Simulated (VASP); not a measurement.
# Ge in VASP: how settings move the PBE single point

Aim: see what changed inputs do to the PBE single point of Ge in the diamond structure, under +0.5 % strain along [111] alone.

The runs shown are made with VASP 6.6.1. PAW datasets, plane waves. (Simulation; spin polarisation is off (in the reference).)

### 1 The cell

The cell comes from an earlier relaxation with r2SCAN in another program, then strained, with the atoms relaxed again. Some of the altered inputs switch spin polarisation on.

The symmetry is R-3m (No. 166, trigonal); conventional cell a = 4.012 Å, c = 9.876 Å, 22.94 Å³ an atom. Ge has 4 Ge at 2.46–2.47 Å.

The structure in full:

```xyz
2
Lattice="0.0095 2.8463 2.8463 2.8463 0.0095 2.8463 2.8463 2.8463 0.0095" Properties=species:S:1:pos:R:3 pbc="T T T"
Ge    0.0012    0.0012    0.0012
Ge    1.4244    1.4244    1.4244
```

### 2 The reference run

The input, INCAR:

```
ENCUT = 520.000000
SIGMA = 0.020000
EDIFF = 1.00e-07
GGA = PE
PREC = Accurate
IBRION = -1
ISIF = 2
ISMEAR = -1
NBANDS = 21
NELM = 120
NSW = 0
LASPH = .TRUE.
LCHARG = .FALSE.
LWAVE = .FALSE.
LREAL = .FALSE.
```

The input, KPOINTS:

```
KPOINTS created by Atomic Simulation Environment
0
Gamma
8 8 8
0 0 0
```

The input, POSCAR:

```
Ge
 1.0000000000000000
     0.0094562450000000    2.8463297571999999    2.8463297571999999
     2.8463297571999999    0.0094562450000000    2.8463297571999999
     2.8463297571999999    2.8463297571999999    0.0094562450000000
 Ge
   2
Cartesian
  0.0011564316346583  0.0011564316346583  0.0011564316346583
  1.4243725082153420  1.4243725082153420  1.4243725082153420
```

A file KPOINTS_OPT adds named points for the levels; it doesn't enter the self-consistent loop.

Potentials: the recommended PBE PAW datasets, 28 valence electrons.

Command:

```
mpirun -np 1 vasp_std
```

The closing lines of the self-consistent loop in OSZICAR:

```text
DAV:  10    -0.901062292238E+01   -0.23355E-04   -0.45561E-05  3039   0.752E-02    0.604E-03
DAV:  11    -0.901062472278E+01   -0.18004E-05   -0.67687E-06  3415   0.435E-02    0.167E-03
DAV:  12    -0.901062476791E+01   -0.45131E-07   -0.26137E-07  2759   0.920E-03
   1 F= -.90106248E+01 E0= -.90105536E+01  d E =-.142432E-03
```

Wall time 51 s (1 MPI rank of Intel Xeon Platinum 8488C, shared host); peak memory 0.22 GiB.

Values of the reference: energy (σ→0) -9.0106 eV, pressure 2.58 GPa, gap on the mesh 0.00 eV.

### 3 Altered input 1

The input, INCAR:

```
ENCUT = 520.000000
SIGMA = 0.020000
EDIFF = 1.00e-07
GGA = PE
IBRION = -1
ISIF = 2
ISMEAR = -1
NBANDS = 21
NSW = 0
LASPH = .TRUE.
LCHARG = .FALSE.
LWAVE = .FALSE.
LREAL = .FALSE.
PREC = Single
ISPIN = 2
MAGMOM = 0.5 0.5
NELECT = 27
NELM = 70
```

KPOINTS is that of step 2.

POSCAR is that of step 2.

Command:

```
mpirun -np 1 vasp_std
```

Printed to the terminal (iteration lines stand in OSZICAR):

```text
POSCAR found type information on POSCAR Ge
 POSCAR found :  1 types and       2 ions
 LDA part: xc-table for (Slater+PW92), standard interpolation
 POSCAR, INCAR and KPOINTS ok, starting setup
 FFT: planning ... GRIDC
 FFT: planning ... GRID_SOFT
 FFT: planning ... GRID
 WAVECAR not read
 entering main loop
 the old and the new charge density differ
    0.528E+00
```

OSZICAR:

```text
N       E                     dE             d eps       ncg     rms          rms(c)
DAV:   1     0.175178972989E+03    0.17518E+03   -0.14076E+04  6096   0.345E+03
DAV:   2     0.144052771891E+02   -0.16077E+03   -0.15637E+03  5495   0.603E+02
DAV:   3    -0.114327571324E+02   -0.25838E+02   -0.25681E+02  6275   0.138E+02
DAV:   4    -0.122930456582E+02   -0.86029E+00   -0.85989E+00  6130   0.298E+01
DAV:   5    -0.123076181001E+02   -0.14572E-01   -0.14572E-01  6173   0.427E+00    0.528E+00
DAV:   6    -0.126062423756E+02   -0.29862E+00   -0.33446E-01  6761   0.574E+00    0.231E+00
DAV:   7    -0.126239166298E+02   -0.17674E-01   -0.24966E-02  6087   0.181E+00    0.947E-01
DAV:   8    -0.126250575094E+02   -0.11409E-02   -0.56669E-03  6191   0.581E-01    0.266E-01
DAV:   9    -0.126252206357E+02   -0.16313E-03   -0.10036E-03  5885   0.205E-01    0.860E-02
DAV:  10    -0.126251927272E+02    0.27908E-04   -0.67366E-05  5933   0.682E-02    0.257E-02
DAV:  11    -0.126252097777E+02   -0.17050E-04   -0.17393E-05  6075   0.469E-02    0.104E-02
DAV:  12    -0.126252076032E+02    0.21745E-05   -0.45452E-06  6010   0.215E-02    0.319E-03
DAV:  13    -0.126252074336E+02    0.16958E-06   -0.13161E-07  5160   0.321E-03    0.121E-03
DAV:  14    -0.126252075951E+02   -0.16150E-06   -0.16751E-07  4780   0.233E-03    0.419E-04
DAV:  15    -0.126252076136E+02   -0.18507E-07   -0.29689E-08  4465   0.106E-03
   1 F= -.12625208E+02 E0= -.12624033E+02  d E =-.234938E-02  mag=    -0.0001
```

From OUTCAR:

```text
k-points           NKPTS =     65   k-points in BZ     NKDIM =     65   number of bands    NBANDS=     21

   NELECT =      27.0000    total number of electrons

   dimension x,y,z NGX =    30 NGY =   30 NGZ =   30
   dimension x,y,z NGXF=    30 NGYF=   30 NGZF=   30

  energy-cutoff  :      520.00
  volume of cell :       45.89
      direct lattice vectors                 reciprocal lattice vectors
     0.009456245  2.846329757  2.846329757    -0.176542657  0.175958079  0.175958079
     2.846329757  0.009456245  2.846329757     0.175958079 -0.176542657  0.175958079
     2.846329757  2.846329757  0.009456245     0.175958079  0.175958079 -0.176542657

 k-points in reciprocal lattice and weights: KPOINTS created by Atomic Simulation Env
   0.00000000  0.00000000  0.00000000       0.002
   0.12500000  0.00000000  0.00000000       0.012
   0.25000000  0.00000000  0.00000000       0.012
   0.37500000  0.00000000  0.00000000       0.012
   0.50000000  0.00000000  0.00000000       0.006
   0.12500000  0.12500000  0.00000000       0.012
   0.25000000  0.12500000 -0.00000000       0.023
   0.37500000  0.12500000  0.00000000       0.023
[... 57 more k-points ...]

 E-fermi :   3.1195

 k-point     1 :       0.0000    0.0000    0.0000
  band No.  band energies     occupation
      1     -20.4534      1.00000
      2     -20.4534      1.00000
      3     -20.4469      1.00000
      4     -20.4105      1.00000
      5     -20.4105      1.00000
      6     -20.2155      1.00000
      7     -20.2138      1.00000
      8     -20.2138      1.00000
      9     -20.2021      1.00000
     10     -20.2021      1.00000
     11      -7.8089      1.00000
     12       4.5767      0.00000
     13       4.7403      0.00000
     14       4.7689      0.00000
     15       4.7689      0.00000
     16       7.5403      0.00000
     17       7.5879      0.00000
     18       7.5879      0.00000
     19      11.9573      0.00000
     20      14.5873      0.00000
     21      14.5873      0.00000

 k-point     2 :       0.1250    0.0000    0.0000
  band No.  band energies     occupation
      1     -20.4601      1.00000
      2     -20.4556      1.00000
      3     -20.4494      1.00000
      4     -20.4005      1.00000
      5     -20.4003      1.00000
      6     -20.2261      1.00000
      7     -20.2252      1.00000
      8     -20.2170      1.00000
      9     -20.1929      1.00000
     10     -20.1927      1.00000
     11      -7.6242      1.00000
     12       2.3913      1.00000
     13       4.4425      0.00000
     14       4.4649      0.00000
     15       5.8153      0.00000
     16       7.9633      0.00000
     17       8.0053      0.00000
     18       8.4023      0.00000
     19      12.7975      0.00000
     20      13.8149      0.00000
     21      13.8385      0.00000

[... the tables of k-points 3 to 65 left out ...]

  Total       -7.5157915     -7.5157915     -7.5157915     -0.0142132     -0.0142132     -0.0142132
  in kB     -262.4033247   -262.4033247   -262.4033247     -0.4962330     -0.4962330     -0.4962330
  external PRESSURE =    -262.4033247 kB  Pullay stress =       0.0000000 kB

 POSITION                                       TOTAL-FORCE (eV/Angst)
 -----------------------------------------------------------------------------------
      0.00116      0.00116      0.00116         0.032571      0.032571      0.032571
      1.42437      1.42437      1.42437        -0.032571     -0.032571     -0.032571
 -----------------------------------------------------------------------------------
    total drift:                                0.000626      0.000626      0.000583

  FREE ENERGIE OF THE ION-ELECTRON SYSTEM (eV)
  ---------------------------------------------------
  free  energy   TOTEN  =       -12.6252076136 eV

  energy  without entropy=      -12.6228582362  energy(sigma->0) =      -12.62403292
```

Run time: 1.7 min. Hardware: 1 MPI rank of Intel Xeon Platinum 8488C, shared host; peak memory 0.18 GiB.

Changed: PREC = Single, ISPIN = 2, MAGMOM = 0.5 0.5, NELECT = 27, NELM = 70. The run ends normally. Its total energy is on another scale than the reference's; the pressure goes from 2.6 to -26.2 GPa. The pressure of a charged cell depends on the background and is no physical response. The cell is charged, with a uniform background to balance it. The run starts with moments and ends with 0.00 μB a cell: no net moment is left.

### 4 Altered input 2

INCAR: that of step 2 with these lines changed.

```diff
@@ -4,3 +4,2 @@
 GGA = PE
-PREC = Accurate
 IBRION = -1
@@ -15 +14,2 @@
 LREAL = .FALSE.
+PREC = Medium
```

KPOINTS is that of step 2.

POSCAR is that of step 2.

Command:

```
mpirun -np 1 vasp_std
```

Printed to the terminal (iteration lines stand in OSZICAR):

```text
POSCAR found type information on POSCAR Ge
 POSCAR found :  1 types and       2 ions
 LDA part: xc-table for (Slater+PW92), standard interpolation
 POSCAR, INCAR and KPOINTS ok, starting setup
 FFT: planning ... GRIDC
 FFT: planning ... GRID_SOFT
 FFT: planning ... GRID
 WAVECAR not read
 entering main loop
```

OSZICAR:

```text
N       E                     dE             d eps       ncg     rms          rms(c)
DAV:   1     0.188330469428E+03    0.18833E+03   -0.14568E+04  3053   0.361E+03
DAV:   2     0.181466133116E+02   -0.17018E+03   -0.16462E+03  2740   0.621E+02
DAV:   3    -0.819135845954E+01   -0.26338E+02   -0.26181E+02  3120   0.142E+02
DAV:   4    -0.908014739316E+01   -0.88879E+00   -0.88825E+00  3075   0.307E+01
DAV:   5    -0.909510722200E+01   -0.14960E-01   -0.14960E-01  3075   0.437E+00    0.315E+00
DAV:   6    -0.903949664308E+01    0.55611E-01   -0.20891E-02  3133   0.143E+00    0.187E+00
DAV:   7    -0.900997716732E+01    0.29519E-01   -0.46762E-02  3025   0.196E+00    0.148E-01
DAV:   8    -0.901171558703E+01   -0.17384E-02   -0.60288E-03  3080   0.960E-01    0.424E-02
DAV:   9    -0.901185662582E+01   -0.14104E-03   -0.21678E-04  3135   0.209E-01    0.160E-02
DAV:  10    -0.901187983123E+01   -0.23205E-04   -0.44632E-05  3047   0.740E-02    0.600E-03
DAV:  11    -0.901188167498E+01   -0.18438E-05   -0.66679E-06  3393   0.429E-02    0.164E-03
DAV:  12    -0.901188171449E+01   -0.39516E-07   -0.26092E-07  2720   0.921E-03
   1 F= -.90118817E+01 E0= -.90118104E+01  d E =-.142708E-03
```

Parts of OUTCAR:

```text
k-points           NKPTS =     65   k-points in BZ     NKDIM =     65   number of bands    NBANDS=     21

   NELECT =      28.0000    total number of electrons

   dimension x,y,z NGX =    24 NGY =   24 NGZ =   24
   dimension x,y,z NGXF=    30 NGYF=   30 NGZF=   30

  energy-cutoff  :      520.00
  volume of cell :       45.89
      direct lattice vectors                 reciprocal lattice vectors
     0.009456245  2.846329757  2.846329757    -0.176542657  0.175958079  0.175958079
     2.846329757  0.009456245  2.846329757     0.175958079 -0.176542657  0.175958079
     2.846329757  2.846329757  0.009456245     0.175958079  0.175958079 -0.176542657

 k-points in reciprocal lattice and weights: KPOINTS created by Atomic Simulation Env
   0.00000000  0.00000000  0.00000000       0.002
   0.12500000  0.00000000  0.00000000       0.012
   0.25000000  0.00000000  0.00000000       0.012
   0.37500000  0.00000000  0.00000000       0.012
   0.50000000  0.00000000  0.00000000       0.006
   0.12500000  0.12500000  0.00000000       0.012
   0.25000000  0.12500000 -0.00000000       0.023
   0.37500000  0.12500000  0.00000000       0.023
[... 57 more k-points ...]

 E-fermi :   4.8824

 k-point     1 :       0.0000    0.0000    0.0000
  band No.  band energies     occupation
      1     -19.9316      2.00000
      2     -19.9316      2.00000
      3     -19.9278      2.00000
      4     -19.8953      2.00000
      5     -19.8953      2.00000
      6     -19.6946      2.00000
      7     -19.6904      2.00000
      8     -19.6904      2.00000
      9     -19.6795      2.00000
     10     -19.6795      2.00000
     11      -7.8049      2.00000
     12       4.7767      1.98991
     13       4.8396      1.78964
     14       4.8785      1.09773
     15       4.8785      1.09773
     16       7.3820      0.00000
     17       7.4302      0.00000
     18       7.4302      0.00000
     19      11.2596      0.00000
     20      14.3114      0.00000
     21      14.3114      0.00000

 k-point     2 :       0.1250    0.0000    0.0000
  band No.  band energies     occupation
      1     -19.9391      2.00000
      2     -19.9365      2.00000
      3     -19.9285      2.00000
      4     -19.8844      2.00000
      5     -19.8841      2.00000
      6     -19.7050      2.00000
      7     -19.7029      2.00000
      8     -19.6938      2.00000
      9     -19.6704      2.00000
     10     -19.6689      2.00000
     11      -7.6165      2.00000
     12       2.5021      2.00000
     13       4.5153      2.00000
     14       4.5463      2.00000
     15       5.8357      0.00000
     16       7.8303      0.00000
     17       7.8725      0.00000
     18       8.3266      0.00000
     19      12.1848      0.00000
     20      13.4099      0.00000
     21      13.4345      0.00000

[... the tables of k-points 3 to 65 left out ...]

  Total        0.7572881      0.7572881      0.7572881     -0.0549888     -0.0549888     -0.0549888
  in kB       26.4396508     26.4396508     26.4396508     -1.9198568     -1.9198568     -1.9198568
  external PRESSURE =      26.4396508 kB  Pullay stress =       0.0000000 kB

 POSITION                                       TOTAL-FORCE (eV/Angst)
 -----------------------------------------------------------------------------------
      0.00116      0.00116      0.00116         0.004626      0.004626      0.004626
      1.42437      1.42437      1.42437        -0.004626     -0.004626     -0.004626
 -----------------------------------------------------------------------------------
    total drift:                                0.000635      0.000635      0.000593

  FREE ENERGIE OF THE ION-ELECTRON SYSTEM (eV)
  ---------------------------------------------------
  free  energy   TOTEN  =        -9.0118817145 eV

  energy  without entropy=       -9.0117390062  energy(sigma->0) =       -9.01181036
```

It took 21 s on 1 MPI rank of Intel Xeon Platinum 8488C, shared host; peak memory 0.15 GiB.

Changed: PREC = Medium. The run ends normally. Against the reference the energy moves by -0.6 meV/atom.

### 5 Altered input 3

INCAR: that of step 2 with these lines changed.

```diff
@@ -9,3 +9,2 @@
 NBANDS = 21
-NELM = 120
 NSW = 0
@@ -15 +14,4 @@
 LREAL = .FALSE.
+IVDW = 10
+ADDGRID = .TRUE.
+NELM = 71
```

KPOINTS is that of step 2.

POSCAR is that of step 2.

Command:

```
mpirun -np 1 vasp_std
```

Standard output, without the iteration lines:

```text
POSCAR found type information on POSCAR Ge
 POSCAR found :  1 types and       2 ions
 LDA part: xc-table for (Slater+PW92), standard interpolation
 POSCAR, INCAR and KPOINTS ok, starting setup
 FFT: planning ... GRIDC
 FFT: planning ... GRID_SOFT
 FFT: planning ... GRID
 WAVECAR not read
 entering main loop
```

OSZICAR:

```text
N       E                     dE             d eps       ncg     rms          rms(c)
DAV:   1     0.188329703706E+03    0.18833E+03   -0.14568E+04  3053   0.361E+03
DAV:   2     0.181469927568E+02   -0.17018E+03   -0.16462E+03  2740   0.621E+02
DAV:   3    -0.819084607293E+01   -0.26338E+02   -0.26181E+02  3120   0.142E+02
DAV:   4    -0.907961228863E+01   -0.88877E+00   -0.88822E+00  3075   0.307E+01
DAV:   5    -0.909457088285E+01   -0.14959E-01   -0.14958E-01  3075   0.437E+00    0.315E+00
DAV:   6    -0.903828303283E+01    0.56288E-01   -0.20925E-02  3125   0.143E+00    0.187E+00
DAV:   7    -0.900869735792E+01    0.29586E-01   -0.46908E-02  3017   0.196E+00    0.148E-01
DAV:   8    -0.901043757961E+01   -0.17402E-02   -0.60527E-03  3080   0.963E-01    0.427E-02
DAV:   9    -0.901057840585E+01   -0.14083E-03   -0.21782E-04  3135   0.210E-01    0.162E-02
DAV:  10    -0.901060175696E+01   -0.23351E-04   -0.45562E-05  3039   0.753E-02    0.605E-03
DAV:  11    -0.901060355709E+01   -0.18001E-05   -0.67700E-06  3415   0.435E-02    0.173E-03
DAV:  12    -0.901060360177E+01   -0.44673E-07   -0.26115E-07  2751   0.920E-03
   1 F= -.96723927E+01 E0= -.96723215E+01  d E =-.142431E-03
```

Parts of OUTCAR:

```text
k-points           NKPTS =     65   k-points in BZ     NKDIM =     65   number of bands    NBANDS=     21

   NELECT =      28.0000    total number of electrons

   dimension x,y,z NGX =    30 NGY =   30 NGZ =   30
   dimension x,y,z NGXF=    60 NGYF=   60 NGZF=   60

  energy-cutoff  :      520.00
  volume of cell :       45.89
      direct lattice vectors                 reciprocal lattice vectors
     0.009456245  2.846329757  2.846329757    -0.176542657  0.175958079  0.175958079
     2.846329757  0.009456245  2.846329757     0.175958079 -0.176542657  0.175958079
     2.846329757  2.846329757  0.009456245     0.175958079  0.175958079 -0.176542657

 k-points in reciprocal lattice and weights: KPOINTS created by Atomic Simulation Env
   0.00000000  0.00000000  0.00000000       0.002
   0.12500000  0.00000000  0.00000000       0.012
   0.25000000  0.00000000  0.00000000       0.012
   0.37500000  0.00000000  0.00000000       0.012
   0.50000000  0.00000000  0.00000000       0.006
   0.12500000  0.12500000  0.00000000       0.012
   0.25000000  0.12500000 -0.00000000       0.023
   0.37500000  0.12500000  0.00000000       0.023
[... 57 more k-points ...]

 E-fermi :   4.8818

 k-point     1 :       0.0000    0.0000    0.0000
  band No.  band energies     occupation
      1     -19.9318      2.00000
      2     -19.9318      2.00000
      3     -19.9279      2.00000
      4     -19.8954      2.00000
      5     -19.8954      2.00000
      6     -19.6947      2.00000
      7     -19.6906      2.00000
      8     -19.6906      2.00000
      9     -19.6797      2.00000
     10     -19.6797      2.00000
     11      -7.8055      2.00000
     12       4.7762      1.98986
     13       4.8386      1.79315
     14       4.8780      1.09604
     15       4.8780      1.09604
     16       7.3809      0.00000
     17       7.4294      0.00000
     18       7.4294      0.00000
     19      11.2593      0.00000
     20      14.3106      0.00000
     21      14.3106      0.00000

 k-point     2 :       0.1250    0.0000    0.0000
  band No.  band energies     occupation
      1     -19.9393      2.00000
      2     -19.9367      2.00000
      3     -19.9287      2.00000
      4     -19.8845      2.00000
      5     -19.8842      2.00000
      6     -19.7051      2.00000
      7     -19.7031      2.00000
      8     -19.6940      2.00000
      9     -19.6705      2.00000
     10     -19.6691      2.00000
     11      -7.6172      2.00000
     12       2.5015      2.00000
     13       4.5143      2.00000
     14       4.5457      2.00000
     15       5.8351      0.00000
     16       7.8293      0.00000
     17       7.8717      0.00000
     18       8.3260      0.00000
     19      12.1844      0.00000
     20      13.4092      0.00000
     21      13.4338      0.00000

[... the tables of k-points 3 to 65 left out ...]

  Total      -0.44143    -0.44143    -0.44143    -0.05691    -0.05691    -0.05691
  in kB     -15.41178   -15.41178   -15.41178    -1.98703    -1.98703    -1.98703
  external pressure =      -15.41 kB  Pullay stress =        0.00 kB

 POSITION                                       TOTAL-FORCE (eV/Angst)
 -----------------------------------------------------------------------------------
      0.00116      0.00116      0.00116         0.006412      0.006412      0.006412
      1.42437      1.42437      1.42437        -0.006412     -0.006412     -0.006412
 -----------------------------------------------------------------------------------
    total drift:                                0.000000      0.000000      0.000000

  FREE ENERGIE OF THE ION-ELECTRON SYSTEM (eV)
  ---------------------------------------------------
  free  energy   TOTEN  =        -9.6723926894 eV

  energy  without entropy=       -9.6722502581  energy(sigma->0) =       -9.67232147
```

It took 70 s on 1 MPI rank of Intel Xeon Platinum 8488C, shared host; peak memory 0.26 GiB.

Changed: IVDW = 10, ADDGRID = .TRUE., NELM = 71. VASP runs to the end. Its total energy is on another scale than the reference's; the pressure goes from 2.6 to -1.5 GPa. The dispersion term adds attraction between the atoms and leaves the bands as they are.

(Part 1 of 2 ends here.)
